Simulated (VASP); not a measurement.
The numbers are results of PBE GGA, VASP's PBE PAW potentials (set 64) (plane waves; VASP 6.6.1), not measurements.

Input for VASP

**POSCAR**
```
HfO2
1
    0.0000000000     2.5501600000     2.5501600000
    2.5501600000     0.0000000000     2.5501600000
    2.5501600000     2.5501600000     0.0000000000
Hf O
1 2
Direct
  0.0000000000   0.0000000000   0.0000000000
  0.2500000000   0.2500000000   0.2500000000
  0.7500000000   0.7500000000   0.7500000000
```

INCAR:
```
# general
SYSTEM    =  HfO2
PREC      =  Accurate
ENCUT     =  400
LREAL     =  .False.
LASPH     =  .True.

# electronic loop
EDIFF     =  1E-8
NELM      =  100
ALGO      =  Normal
LMAXMIX   =  6

# smearing
ISMEAR    =  -1
SIGMA     =  0.01

# functional
GGA       =  PE

# ions
IBRION    =  8
NSW       =  1
ISIF      =  2

# output
LWAVE     =  .False.
LCHARG    =  .False.

# other
LEPSILON  =  .True.
```

KPOINTS:
```
K-points
0
gamma
  8 8 8
```

POTCAR, in this order: Hf_pv O (PBE.64 set). Program: vasp_std.

Output

OUTCAR:
```
 ion  position               nearest neighbor table
   1  0.000  0.000  0.000-   3 2.21   3 2.21   3 2.21   2 2.21   3 2.21   2 2.21   2 2.21   2 2.21
  LATTYP: Found a face centered cubic cell.
 ALAT       =     5.1003200000
 Subroutine PRICEL returns:
 Original cell was already a primitive cell.
 Subroutine GETGRP returns: Found 48 space group operations
The static configuration has the point symmetry O_h .
The dynamic configuration has the point symmetry O_h .
 Subroutine INISYM returns: Found 48 space group operations
 Subroutine IBZKPT returns following result:
 Found     29 irreducible k-points:

 Following reciprocal coordinates:
            Coordinates               Weight
  0.000000  0.000000  0.000000      1.000000
  0.125000  0.000000  0.000000      8.000000
  0.250000  0.000000  0.000000      8.000000
  0.375000  0.000000  0.000000      8.000000
  0.500000  0.000000  0.000000      4.000000
  0.125000  0.125000  0.000000      6.000000
  0.250000  0.125000  0.000000     24.000000
  0.375000  0.125000  0.000000     24.000000
  0.500000  0.125000  0.000000     24.000000
 -0.375000  0.125000  0.000000     24.000000
...
```

OSZICAR:
```
...
RMM:   1    -0.421190738964E+00   -0.42119E+00   -0.18425E+00  1636   0.451E+00
RMM:   2    -0.427044911580E+00   -0.58542E-02   -0.15283E-02  1463   0.791E-01
RMM:   3    -0.427299111075E+00   -0.25420E-03   -0.52285E-04  1421   0.857E-02
RMM:   4    -0.427315132119E+00   -0.16021E-04   -0.22916E-05  1502   0.175E-02
RMM:   5    -0.427316043508E+00   -0.91139E-06   -0.23318E-06  1372   0.369E-03
RMM:   6    -0.427316154812E+00   -0.11130E-06   -0.13984E-07  1236   0.897E-04
RMM:   7    -0.427316161513E+00   -0.67011E-08   -0.20538E-08   946   0.256E-04
 Linear response to external field, progress :
  Direction:   1
       N       E                     dE             d eps       ncg     rms          rms(c)
RMM:   1    -0.393721443170E+00   -0.39372E+00   -0.16693E+00  3443   0.441E+00
RMM:   2    -0.400368355953E+00   -0.66469E-02   -0.13551E-02  3007   0.775E-01    0.157E+00
RMM:   3    -0.396053526872E+00    0.43148E-02   -0.71195E-03  2832   0.700E-01    0.828E-01
RMM:   4    -0.411093769332E+00   -0.15040E-01   -0.81116E-03  2947   0.758E-01    0.169E-01
RMM:   5    -0.414941033079E+00   -0.38473E-02   -0.30230E-04  2858   0.150E-01    0.597E-02
RMM:   6    -0.416592624491E+00   -0.16516E-02   -0.23980E-05  3014   0.458E-02    0.224E-02
RMM:   7    -0.416906996139E+00   -0.31437E-03   -0.34428E-06  2952   0.150E-02    0.559E-03
RMM:   8    -0.416956584071E+00   -0.49588E-04   -0.28845E-07  2994   0.430E-03    0.780E-04
RMM:   9    -0.416976222328E+00   -0.19638E-04   -0.27935E-08  2932   0.154E-03    0.241E-04
RMM:  10    -0.416975348042E+00    0.87429E-06    0.73951E-08  2872   0.387E-04    0.112E-04
RMM:  11    -0.416976453784E+00   -0.11057E-05    0.86934E-08  2624   0.185E-04    0.435E-05
RMM:  12    -0.416976267304E+00    0.18648E-06    0.46949E-08  1394   0.520E-05    0.677E-06
 Linear response to external field, progress :
  Direction:   2
       N       E                     dE             d eps       ncg     rms          rms(c)
RMM:   1    -0.393669176912E+00   -0.39367E+00   -0.16687E+00  3451   0.441E+00
RMM:   2    -0.400364370033E+00   -0.66952E-02   -0.13620E-02  2997   0.778E-01    0.157E+00
RMM:   3    -0.396054321546E+00    0.43100E-02   -0.71211E-03  2831   0.700E-01    0.828E-01
RMM:   4    -0.411084855097E+00   -0.15031E-01   -0.81060E-03  2948   0.758E-01    0.169E-01
RMM:   5    -0.414959745842E+00   -0.38749E-02   -0.30447E-04  2861   0.151E-01    0.595E-02
RMM:   6    -0.416591818356E+00   -0.16321E-02   -0.23647E-05  3003   0.454E-02    0.226E-02
RMM:   7    -0.416907387033E+00   -0.31557E-03   -0.34533E-06  2954   0.150E-02    0.556E-03
RMM:   8    -0.416956115414E+00   -0.48728E-04   -0.28466E-07  3003   0.424E-03    0.797E-04
RMM:   9    -0.416976369601E+00   -0.20254E-04   -0.43625E-08  2927   0.153E-03    0.243E-04
RMM:  10    -0.416975331033E+00    0.10386E-05   -0.22936E-08  2873   0.383E-04    0.103E-04
RMM:  11    -0.416976409770E+00   -0.10787E-05   -0.23619E-08  2583   0.175E-04    0.443E-05
RMM:  12    -0.416976218038E+00    0.19173E-06   -0.77214E-08  1375   0.523E-05    0.576E-06
 Linear response to external field, progress :
  Direction:   3
       N       E                     dE             d eps       ncg     rms          rms(c)
RMM:   1    -0.393695037414E+00   -0.39370E+00   -0.16690E+00  3446   0.441E+00
RMM:   2    -0.400367513526E+00   -0.66725E-02   -0.13570E-02  2997   0.777E-01    0.157E+00
RMM:   3    -0.396054418149E+00    0.43131E-02   -0.71165E-03  2827   0.699E-01    0.828E-01
RMM:   4    -0.411087109717E+00   -0.15033E-01   -0.81051E-03  2947   0.758E-01    0.169E-01
RMM:   5    -0.414952614911E+00   -0.38655E-02   -0.30400E-04  2856   0.151E-01    0.597E-02
RMM:   6    -0.416592080662E+00   -0.16395E-02   -0.23746E-05  3008   0.455E-02    0.226E-02
RMM:   7    -0.416907029355E+00   -0.31495E-03   -0.34492E-06  2945   0.150E-02    0.558E-03
RMM:   8    -0.416956318666E+00   -0.49289E-04   -0.28587E-07  3014   0.425E-03    0.789E-04
RMM:   9    -0.416976169748E+00   -0.19851E-04   -0.37795E-08  2925   0.153E-03    0.243E-04
RMM:  10    -0.416975251333E+00    0.91842E-06    0.12721E-08  2877   0.382E-04    0.106E-04
RMM:  11    -0.416976330187E+00   -0.10789E-05    0.26104E-08  2596   0.180E-04    0.455E-05
RMM:  12    -0.416976136926E+00    0.19326E-06   -0.60286E-08  1385   0.528E-05    0.577E-06
 Linear response DOF=           2
 Linear response progress:
  Degree of freedom:   1/  2
       N       E                     dE             d eps       ncg     rms          rms(c)
RMM:   1    -0.234659530187E+00   -0.23466E+00    0.21292E+00  2205   0.110E+01
RMM:   2    -0.228488631720E+00    0.61709E-02   -0.31639E-02  2684   0.132E+00    0.941E-01
RMM:   3    -0.227682132405E+00    0.80650E-03   -0.11933E-03  3076   0.199E-01    0.540E-01
RMM:   4    -0.226796401315E+00    0.88573E-03   -0.18816E-04  3278   0.102E-01    0.179E-01
RMM:   5    -0.226479155602E+00    0.31725E-03   -0.23210E-05  3376   0.367E-02    0.237E-02
RMM:   6    -0.226493220280E+00   -0.14065E-04   -0.44600E-06  3437   0.133E-02    0.197E-02
RMM:   7    -0.226490121480E+00    0.30988E-05   -0.12686E-06  3721   0.360E-03    0.134E-02
RMM:   8    -0.226481519517E+00    0.86020E-05   -0.75129E-06  3142   0.225E-03    0.142E-03
RMM:   9    -0.226481449402E+00    0.70114E-07   -0.59818E-06  3791   0.645E-04    0.363E-04
RMM:  10    -0.226481888171E+00   -0.43877E-06   -0.33974E-06  3474   0.277E-04    0.902E-05
RMM:  11    -0.226482023578E+00   -0.13541E-06   -0.19174E-06  3802   0.126E-04    0.123E-04
RMM:  12    -0.226482055444E+00   -0.31866E-07   -0.10451E-06  3868   0.601E-05    0.104E-05
RMM:  13    -0.226482090976E+00   -0.35532E-07   -0.60772E-07  3649   0.361E-05    0.516E-05
RMM:  14    -0.226482093135E+00   -0.21587E-08   -0.32778E-07  3358   0.197E-05    0.274E-05
RMM:  15    -0.226482095562E+00   -0.24269E-08   -0.17200E-07  2818   0.128E-05    0.258E-06
RMM:  16    -0.226482094290E+00    0.12714E-08   -0.94378E-08  2264   0.899E-06    0.597E-06
 Linear response progress:
  Degree of freedom:   2/  2
       N       E                     dE             d eps       ncg     rms          rms(c)
RMM:   1    -0.374069315312E+00   -0.37407E+00    0.26919E-01  5838   0.416E+00
RMM:   2    -0.364654411436E+00    0.94149E-02   -0.17043E-02  4529   0.812E-01    0.711E-01
RMM:   3    -0.366373045799E+00   -0.17186E-02   -0.13025E-03  4536   0.229E-01    0.437E-01
RMM:   4    -0.368874030427E+00   -0.25010E-02   -0.75808E-04  4297   0.203E-01    0.444E-02
RMM:   5    -0.368693616078E+00    0.18041E-03   -0.46865E-05  4976   0.404E-02    0.322E-02
RMM:   6    -0.368634704595E+00    0.58911E-04   -0.26014E-06  5001   0.952E-03    0.255E-02
RMM:   7    -0.368647525046E+00   -0.12820E-04   -0.13129E-07  4919   0.328E-03    0.114E-02
RMM:   8    -0.368633229507E+00    0.14296E-04   -0.13725E-07  4567   0.296E-03    0.216E-03
RMM:   9    -0.368636426668E+00   -0.31972E-05   -0.89962E-09  5232   0.550E-04    0.414E-04
RMM:  10    -0.368636390482E+00    0.36186E-07   -0.94850E-09  5169   0.182E-04    0.410E-05
RMM:  11    -0.368636373805E+00    0.16677E-07   -0.35378E-08  5118   0.414E-05    0.413E-05
RMM:  12    -0.368636305933E+00    0.67872E-07   -0.39294E-09  5102   0.214E-05    0.170E-05
RMM:  13    -0.368636341718E+00   -0.35784E-07   -0.11429E-08  5120   0.114E-05    0.728E-06
RMM:  14    -0.368636337469E+00    0.42488E-08   -0.73700E-10  4113   0.516E-06    0.658E-06
 Linear response finished
```

File OUTCAR:
```
------------------------ aborting loop because EDIFF is reached ----------------------------------------

 HEAD OF MICROSCOPIC STATIC DIELECTRIC TENSOR (INDEPENDENT PARTICLE, excluding Hartree and local field effects)
 ------------------------------------------------------
           5.371631    -0.000000    -0.000000
           0.000000     5.371631    -0.000000
          -0.000000     0.000000     5.371631
 ------------------------------------------------------

 MACROSCOPIC STATIC DIELECTRIC TENSOR (including local field effects in DFT)
 ------------------------------------------------------
           5.249397     0.000000    -0.000000
           0.000000     5.249397    -0.000000
           0.000000    -0.000000     5.249397
 ------------------------------------------------------

 PIEZOELECTRIC TENSOR (including local field effects)  for field in x, y, z        (e  Angst)
          XX          YY          ZZ          XY          YZ          ZX
  --------------------------------------------------------------------------------
  x     0.00000     0.00000     0.00000     0.00000     0.00000     0.00000
  y     0.00000     0.00000     0.00000     0.00000     0.00000     0.00000
  z     0.00000     0.00000     0.00000     0.00000     0.00000     0.00000

 PIEZOELECTRIC TENSOR (including local field effects)  for field in x, y, z        (C/m^2)
          XX          YY          ZZ          XY          YZ          ZX
  --------------------------------------------------------------------------------
  x     0.00000     0.00000     0.00000     0.00000     0.00000     0.00000
  y     0.00000     0.00000     0.00000     0.00000     0.00000     0.00000
  z     0.00000     0.00000     0.00000     0.00000     0.00000     0.00000

 BORN EFFECTIVE CHARGES (including local field effects) (in |e|, cummulative output)
 ---------------------------------------------------------------------------------
 ion    1
    1     5.50152     0.00000     0.00000
    2     0.00000     5.50152     0.00000
    3     0.00000     0.00000     5.50152
 ion    2
    1    -2.75076     0.00000     0.00000
    2     0.00000    -2.75076     0.00000
    3     0.00000     0.00000    -2.75076
 ion    3
    1    -2.75076     0.00000     0.00000
    2     0.00000    -2.75076     0.00000
    3     0.00000     0.00000    -2.75076

   1 f  =   16.623856 THz   104.450765 2PiTHz  554.512136 cm-1    68.750712 meV
             X         Y         Z           dx          dy          dz
      0.000000  0.000000  0.000000     0.000000    0.000000    0.000000
      1.275080  1.275080  1.275080     0.000000    0.000000   -0.707107
      3.825240  3.825240  3.825240    -0.000000   -0.000000    0.707107

   2 f  =   16.623856 THz   104.450765 2PiTHz  554.512136 cm-1    68.750712 meV
             X         Y         Z           dx          dy          dz
      0.000000  0.000000  0.000000     0.000000   -0.000000   -0.000000
      1.275080  1.275080  1.275080    -0.706875    0.018106    0.000000
      3.825240  3.825240  3.825240     0.706875   -0.018106    0.000000

   3 f  =   16.623856 THz   104.450765 2PiTHz  554.512136 cm-1    68.750712 meV
             X         Y         Z           dx          dy          dz
      0.000000  0.000000  0.000000     0.000000    0.000000   -0.000000
      1.275080  1.275080  1.275080    -0.018106   -0.706875   -0.000000
      3.825240  3.825240  3.825240     0.018106    0.706875    0.000000

   4 f  =    6.160528 THz    38.707742 2PiTHz  205.493110 cm-1    25.477887 meV
             X         Y         Z           dx          dy          dz
      0.000000  0.000000  0.000000    -0.025563   -0.114739   -0.372758
      1.275080  1.275080  1.275080     0.042567    0.191066    0.620724
      3.825240  3.825240  3.825240     0.042567    0.191066    0.620724

   5 f  =    6.160528 THz    38.707742 2PiTHz  205.493110 cm-1    25.477887 meV
             X         Y         Z           dx          dy          dz
      0.000000  0.000000  0.000000     0.061318    0.367730   -0.117397
      1.275080  1.275080  1.275080    -0.102107   -0.612351    0.195491
      3.825240  3.825240  3.825240    -0.102107   -0.612351    0.195491

   6 f  =    6.160528 THz    38.707742 2PiTHz  205.493110 cm-1    25.477887 meV
             X         Y         Z           dx          dy          dz
      0.000000  0.000000  0.000000     0.385167   -0.066157   -0.006050
      1.275080  1.275080  1.275080    -0.641388    0.110165    0.010074
      3.825240  3.825240  3.825240    -0.641388    0.110165    0.010074

   7 f/i=    0.006351 THz     0.039906 2PiTHz    0.211855 cm-1     0.026267 meV
             X         Y         Z           dx          dy          dz
      0.000000  0.000000  0.000000    -0.056724    0.044517    0.917624
      1.275080  1.275080  1.275080    -0.017032    0.013367    0.275527
      3.825240  3.825240  3.825240    -0.017032    0.013367    0.275527

   8 f/i=    0.006351 THz     0.039906 2PiTHz    0.211855 cm-1     0.026267 meV
             X         Y         Z           dx          dy          dz
      0.000000  0.000000  0.000000     0.625428    0.675306    0.005900
      1.275080  1.275080  1.275080     0.187792    0.202768    0.001772
      3.825240  3.825240  3.825240     0.187792    0.202768    0.001772

   9 f/i=    0.006351 THz     0.039906 2PiTHz    0.211855 cm-1     0.026267 meV
             X         Y         Z           dx          dy          dz
      0.000000  0.000000  0.000000    -0.672945    0.623870   -0.071865
      1.275080  1.275080  1.275080    -0.202059    0.187324   -0.021578
      3.825240  3.825240  3.825240    -0.202059    0.187324   -0.021578

 MACROSCOPIC STATIC DIELECTRIC TENSOR IONIC CONTRIBUTION
 ------------------------------------------------------
          39.070512    -0.000000    -0.000000
          -0.000000    39.070512    -0.000000
          -0.000000    -0.000000    39.070512
 ------------------------------------------------------

 ELASTIC MODULI CONTR FROM IONIC RELAXATION (kBar)
 Direction    XX          YY          ZZ          XY          YZ          ZX
 --------------------------------------------------------------------------------
 XX          -0.0000      0.0000     -0.0000      0.0000     -0.0000     -0.0000
...
```
(Selected blocks of OUTCAR.)

At this cut-off the stress carries a Pulay error, which pulls relaxed volumes low.

The structure is a typed HfO2 crystal (Fm-3m). The cell was not relaxed at this level. The run is one of a series of settings (EDIFF = 1E-8, IBRION = 8, LEPSILON = .TRUE., NSW = 1 against the base run), some of them coarse on purpose.
